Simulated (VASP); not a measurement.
# A slab model of blue phosphorene monolayer

Aim: model blue phosphorene monolayer by a slab and find how far its highest filled level lies below the vacuum.

Program: VASP 6.6.1. Level of theory: PBE; plane waves and PAW (P). Results are calculated unless marked as measured.

This is a report of a sequence of runs, with most program output left out.

## 1. Starting point

The cell holds 2 atoms: 2 P. Cell: a = 3.280 Å, b = 3.280 Å, c = 19.240 Å, α = 90.0°, β = 90.0°, γ = 120.0°. Vacuum lies along c.

As a file:

```xyz
2
Lattice="3.2800 0.0000 0.0000 -1.6400 2.8406 0.0000 0.0000 0.0000 19.2400" Properties=species:S:1:pos:R:3
P     1.6400    0.9469    9.0000
P     0.0000    1.8937   10.2400
```

## 2. Surface relaxation

The sheet's cell relaxes in its plane with the atoms, while the vacuum is kept.

Input file INCAR:

```
SYSTEM = P
PREC = Normal
ENCUT = 400
EDIFF = 1E-05
NELM = 120
ISMEAR = -1
SIGMA = 0.05
LREAL = .FALSE.
ALGO = Fast
GGA = PE
NBANDS = 11
LORBIT = 11
LWAVE = .FALSE.
LCHARG = .FALSE.
KPAR = 2
LASPH = .TRUE.
IBRION = 2
NSW = 40
ISIF = 3
EDIFFG = -0.02
POTIM = 0.4
IDIPOL = 3
LDIPOL = .TRUE.
DIPOL = 0.5 0.5 0.5
LATTICE_CONSTRAINTS = .TRUE. .TRUE. .FALSE.
```

Input file POSCAR:

```
P
1.0
    3.2800000000      0.0000000000      0.0000000000
   -1.6400000000      2.8405633244      0.0000000000
    0.0000000000      0.0000000000     19.2400000000
P
2
Direct
    0.6666666667      0.3333333333      0.4677754678
    0.3333333333      0.6666666667      0.5322245322
```

Input file KPOINTS:

```
Automatic mesh
0
Gamma
12 12 1
0 0 0
```

The projector-augmented-wave data sets are P (PBE family, release 64).

Started as:

```
$ mpirun -np 2 vasp_std
```

It took 12 s on 2 MPI ranks of AMD EPYC 7R43, shared host; peak memory 0.27 GiB; 20 s of CPU time.

The gap is read on the k-mesh alone, so it is an upper bound where the band edges lie off the mesh. The run keeps the 12 symmetry operations of its start, so it cannot find a distortion of lower symmetry.

Little changed from the start: no atom moved by 0.005 Å and no cell edge by 0.1 %.

This step gave:

```yaml
electronic_cycles: 22
electrons: 10
free_energy_toten: -10.73 eV
fermi_energy: -2.757 eV
metallic: no
dipole_moment: 0, 0, 0 e·Å
gap_on_the_k_mesh: 1.960 eV
least_direct_gap_on_the_k_mesh: 2.226 eV
```

The run ended after 3 ionic steps, 0.000 eV below its first step, once forces and stress met EDIFFG = -0.02.

## 3. Potential and states of the slab

A static run writes the electrostatic potential without exchange and correlation (LVHAR), which is flat in the vacuum and gives the level to count from. The dipole correction cancels the field that unlike faces would set up across the vacuum.

Input file INCAR:

```
SYSTEM = P
PREC = Normal
ENCUT = 340
EDIFF = 1E-06
NELM = 120
ISMEAR = -1
SIGMA = 0.05
LREAL = .FALSE.
ALGO = Fast
GGA = PE
NBANDS = 17
LORBIT = 11
LWAVE = .FALSE.
LCHARG = .TRUE.
LASPH = .TRUE.
IDIPOL = 3
LDIPOL = .TRUE.
DIPOL = 0.5 0.5 0.5
LVHAR = .TRUE.
LVACPOTAV = .TRUE.
LELF = .TRUE.
NEDOS = 1500
```

Input file POSCAR:

```
P
1.0
    3.2777904237      0.0000000000      0.0000000000
   -1.6388952118      2.8386497752      0.0000000000
    0.0000000000      0.0000000000     19.2400000000
P
2
Direct
    0.6666666667      0.3333333333      0.4678546875
    0.3333333333      0.6666666667      0.5321453125
```

KPOINTS is that of step 2.

Started as:

```
$ mpirun -np 2 vasp_std
```

The job ended after 11 s (2 MPI ranks; peak memory 0.19 GiB).

Numbers from this step:

- electronic cycles: 18
- Fermi energy: -2.754 eV
- vacuum levels: 2.42, 2.42 eV
- ionisation potentials of the upper and lower face: 6.168, 6.168 eV
- electron affinities of the upper and lower face: 4.208, 4.208 eV
- least direct gap on the k-mesh: 2.225 eV

The density of states has structure finer than the step of the table below, so its rows give means over 1 eV, whole bins alone (the curve runs from -12.0 to 9.92 eV). Peaks (eV: height): total -0.1: 2.72, 4.2: 2.89, 5.1: 3.35, 7.3: 4.07, 8.1: 2.89, 8.9: 3.40, 9.8: 5.50; P s -11.9: 0.423, -11.2: 0.609, -10.4: 0.392, -8.9: 0.602, -8.3: 0.503, -7.1: 0.432, -6.2: 0.803; P p -3.4: 0.910, -2.6: 0.964, -0.9: 0.817, -0.1: 1.12, 4.2: 0.942, 5.0: 1.16, 5.4: 0.769.

Means over bins of 0.081 eV. Density of states against energy, zero at the valence-band top; means over each step; values in states/eV/cell:

```
energy (eV)  total      P s     P p
        -11  0.604    0.293  0.0451
        -10  0.185   0.0891  0.0162
         -9  0.466    0.195  0.0621
         -8  0.487    0.213  0.0637
         -7  0.356    0.172  0.0380
         -6  0.671    0.312  0.0514
         -5  0.234  0.00396  0.0877
         -4   1.16   0.0748   0.405
         -3   1.26   0.0808   0.481
         -2  0.945   0.0378   0.413
         -1   1.20   0.0824   0.491
          0   1.20   0.0464   0.493
          1      0        0       0
          2  0.463   0.0345   0.114
          3   1.39   0.0707   0.419
          4   1.47   0.0554   0.472
          5   1.92   0.0684   0.675
          6   1.55   0.0639   0.301
          7   2.35   0.0206   0.189
          8   2.02   0.0153  0.0790
          9   2.86   0.0223   0.119
```

Zero at the Fermi level. The planar average of the electrostatic potential by height:

```
height (Å)  planar average of the electrostatic potential (eV)
       0.0                                                5.18
       0.5                                                5.18
       1.0                                                5.18
       1.5                                                5.18
       2.0                                                5.18
       2.5                                                5.18
       3.0                                                5.18
       3.5                                                5.18
       4.0                                                5.18
       4.5                                                5.18
       5.0                                                5.17
       5.5                                                5.17
       6.0                                                5.17
       6.5                                                5.14
       7.0                                                5.01
       7.5                                                4.50
       8.0                                                2.41
       8.5                                               -6.04
       9.0                                               -14.5
       9.5                                               -10.7
      10.0                                               -13.6
      10.5                                               -11.6
      11.0                                              -0.158
      11.5                                                3.84
      12.0                                                4.85
      12.5                                                5.10
      13.0                                                5.16
      13.5                                                5.17
      14.0                                                5.17
      14.5                                                5.17
      15.0                                                5.18
      15.5                                                5.18
      16.0                                                5.18
      16.5                                                5.18
      17.0                                                5.18
      17.5                                                5.18
      18.0                                                5.18
      18.5                                                5.18
      19.0                                                5.18
```

Electrostatic potential energy in the ca plane at fractional y = 0.333, with atoms of P within 0.2 Å of it. With pseudopotentials it is smooth inside the atoms' cores, unlike the true potential.

Ten even steps from '0' (-36 eV) to '9' (2 eV), each cell a mean:
```
99999999999999999999998743578899999999999999
99999999999999999999998200058999999999999999
99999999999999999999997000038999999999999999
99999999999999999999997100048999999999999999
99999999999999999999998511268899999999999999
99999999999999999999999876777889999999999999
99999999999999999999999988876789999999999999
99999999999999999999999998876789999999999999
99999999999999999999999888777789999999999999
```
Columns run along c (16.0 Å, from fractional 0.00 to 0.83 of the cell; values clipped at the 3rd and 97th percentile), rows up along a (3.3 Å). Atoms in or near the plane, at fractional coordinates: P at (0.47, 0.67).

Valence density in the ca plane at fractional y = 0.333, with atoms of P within 0.2 Å of it. It is the smooth field of the valence electrons, not physical close to the nuclei.

Ten even steps from '0' (-0.05 e/Å³) to '9' (0.73 e/Å³), each cell a mean:
```
00000000000000000000013578864321000000000000
00000000000000000000125887974211000000000000
00000000000000000000126930674210000000000000
00000000000000000000126953774210000000000000
00000000000000000000113788974211000000000000
00000000000000000000012356665321100000000000
00000000000000000000001123455432100000000000
00000000000000000000001123455532100000000000
00000000000000000000011234555431100000000000
```
Columns run along c (16.0 Å, from fractional 0.00 to 0.83 of the cell), rows up along a (3.3 Å). Atoms in or near the plane, at fractional coordinates: P at (0.47, 0.67).

ELF in the ca plane at fractional y = 0.333, with atoms of P within 0.2 Å of it. It is the smooth field of the valence electrons, not physical close to the nuclei.

Ten even steps from '0' (0.00) to '9' (0.97), each cell a mean:
```
00000000000000010013578887776432100000000000
00000000000000002236899985664210000000000000
00000000000000001247999972354100000000000000
00000000000000011147899974564200000000000000
00000000000000100014789987775321100000000000
00000000000000000001356767776554320000000000
00000000000000000000011234566777531000000000
00000000000000000000000113456777642000000000
00000000000000000000124455666666421000000000
```
Columns run along c (16.0 Å, from fractional 0.00 to 0.83 of the cell), rows up along a (3.3 Å). Atoms in or near the plane, at fractional coordinates: P at (0.47, 0.67).

The vacuum level lies 6.17 eV above the highest filled level at the upper face; both faces agree, as the slab has next to no dipole.

The program found no field-free point at its default tolerance, but its printed level agrees with the flat part of the planar average.

## 4. The slab in a field, field -0.1

A field across the slab, with the atoms held, gives the electronic response: the dipole changes linearly with the field, and the energy has a linear term from the slab's own dipole and a quadratic one from its polarisability.

Input file INCAR:

```
SYSTEM = P
PREC = Normal
ENCUT = 340
EDIFF = 1E-06
NELM = 120
ISMEAR = -1
SIGMA = 0.05
LREAL = .FALSE.
ALGO = Fast
GGA = PE
NBANDS = 11
LORBIT = 11
LWAVE = .FALSE.
LCHARG = .FALSE.
KPAR = 2
LASPH = .TRUE.
IDIPOL = 3
LDIPOL = .TRUE.
DIPOL = 0.5 0.5 0.5
EFIELD = -0.1
LVHAR = .TRUE.
```

POSCAR is that of step 3.

KPOINTS is that of step 3.

Started as:

```
$ mpirun -np 2 vasp_std
```

Elapsed: 8.4 s, on 2 MPI ranks; peak memory 0.24 GiB.

Numbers from this step:

- Fermi energy: -2.757 eV
- dipole moment: 0, 0, -0.01920 e·Å
- least direct gap on the k-mesh: 2.226 eV

Zero at the Fermi level. Table of planar average of the electrostatic potential by height:

```
height (Å)  planar average of the electrostatic potential (eV)
       0.0                                                5.18
       0.5                                                4.45
       1.0                                                4.50
       1.5                                                4.55
       2.0                                                4.60
       2.5                                                4.65
       3.0                                                4.70
       3.5                                                4.75
       4.0                                                4.80
       4.5                                                4.85
       5.0                                                4.90
       5.5                                                4.95
       6.0                                                4.99
       6.5                                                5.01
       7.0                                                4.93
       7.5                                                4.46
       8.0                                                2.39
       8.5                                               -6.04
       9.0                                               -14.5
       9.5                                               -10.7
      10.0                                               -13.6
      10.5                                               -11.6
      11.0                                              -0.145
      11.5                                                3.87
      12.0                                                4.92
      12.5                                                5.21
      13.0                                                5.31
      13.5                                                5.38
      14.0                                                5.43
      14.5                                                5.48
      15.0                                                5.53
      15.5                                                5.58
      16.0                                                5.63
      16.5                                                5.68
      17.0                                                5.73
      17.5                                                5.78
      18.0                                                5.83
      18.5                                                5.88
      19.0                                                5.75
```

Energy at zero smearing: -10.73197 eV.

## 5. The slab in a field, field 0.1

INCAR: that of step 4 with these lines changed.

```diff
@@ -19,3 +19,3 @@
 DIPOL = 0.5 0.5 0.5
-EFIELD = -0.1
+EFIELD = 0.1
 LVHAR = .TRUE.
```

POSCAR is that of step 4.

KPOINTS is that of step 4.

Started as:

```
$ mpirun -np 2 vasp_std
```

The job ended after 8.4 s (2 MPI ranks; peak memory 0.24 GiB; 12 s of CPU time).

Numbers from this step:

| Property | Result |
| --- | --- |
| dipole moment | 0, 0, 0.01920 e·Å |

Zero at the Fermi level. Table of planar average of the electrostatic potential by height:

```
height (Å)  planar average of the electrostatic potential (eV)
       0.0                                                5.18
       0.5                                                5.90
       1.0                                                5.85
       1.5                                                5.80
       2.0                                                5.75
       2.5                                                5.70
       3.0                                                5.65
       3.5                                                5.60
       4.0                                                5.55
       4.5                                                5.50
       5.0                                                5.45
       5.5                                                5.40
       6.0                                                5.34
       6.5                                                5.27
       7.0                                                5.10
       7.5                                                4.55
       8.0                                                2.43
       8.5                                               -6.03
       9.0                                               -14.5
       9.5                                               -10.7
      10.0                                               -13.6
      10.5                                               -11.6
      11.0                                              -0.166
      11.5                                                3.81
      12.0                                                4.79
      12.5                                                5.00
      13.0                                                5.01
      13.5                                                4.97
      14.0                                                4.93
      14.5                                                4.88
      15.0                                                4.83
      15.5                                                4.78
      16.0                                                4.73
      16.5                                                4.68
      17.0                                                4.63
      17.5                                                4.58
      18.0                                                4.53
      18.5                                                4.48
      19.0                                                4.61
```

Energy at zero smearing: -10.73197 eV.

## 6. Putting the energies together

This step: slab, PBE; plane waves and PAW (VASP 6.6.1).

Derived from the runs above.

Numbers from this step:

| Item | Value |
| --- | --- |
| polarisability per area of the slab or monolayer | 0.2972 Å |
| ionisation potential at the upper face | 6.168 eV |

VASP counts both for electrons: a positive EFIELD is a field along -c, and a positive dipole, in electrons times A, points along -c. Field, by row:

```
EFIELD (eV/Å)  dipole along z (e Å)  energy change (eV)
         -0.1               -0.0192            -9.62e-4
            0                     0                   0
          0.1                0.0192            -9.62e-4
```

The polarisability is the slope of the dipole against the field, as a volume for each unit of area.

## 7. Slab, bad settings

This step: PBE, spin-polarised, with small moments to start from; plane waves and PAW (P) (VASP 6.6.1).

As a lesson, the run is repeated with a fault in its input.

INCAR: that of step 5 with these lines changed.

```diff
@@ -4,3 +4,3 @@
 EDIFF = 1E-06
-NELM = 120
+NELM = 86
 ISMEAR = -1
@@ -19,3 +19,5 @@
 DIPOL = 0.5 0.5 0.5
-EFIELD = 0.1
 LVHAR = .TRUE.
+LVACPOTAV = .TRUE.
+ISPIN = 2
+MAGMOM = 1.0
```

POSCAR is that of step 5.

KPOINTS is that of step 5.

Started as:

```
$ mpirun -np 2 vasp_std
```

Elapsed: 4.2 s, on 2 MPI ranks.

The run ended with an error.

VASP's message: “ERROR: You have set 1 value(s) for MAGMOM; however for spin-polarized calculations (ISPIN=2), MAGMOM has to be a list of”. No number of this run is used.

The fault in the input: wrong count of starting moments (ISPIN = 2 and MAGMOM = "1.0"). MAGMOM needs one number an atom.

## 8. Results

| Quantity | Value |
| --- | --- |
| ionisation potential of the clean slab | 6.17 eV |
| polarisability per area of the slab or monolayer | 0.297 Å |

**Reading.** The ionisation potential is 6.17 eV at both faces. The atoms hardly moved within the symmetry of the start. Semilocal band edges put the ionisation potential too low and the gap too small. The slab has a gap, so the level below the vacuum is counted from the highest filled level.

[Lines on the potential files, build, host, timing and source positions are cut from VASP's logs without a mark.]

[Logs are printed without paths, hosts, clocks, repeated set-up lines and the standing remarks that a program may print on its own settings, such as how far it seeks lower states.]

[Hosts, paths, dates, database ids (printed as entryN), source tags and the programs' standing remarks are cut or masked in the printed files.]

[Runs that stopped without an error message from VASP are left out.]

[In band tables of VASP the shares of atoms and orbitals are scaled to a sum of 1 inside the atoms' spheres.]
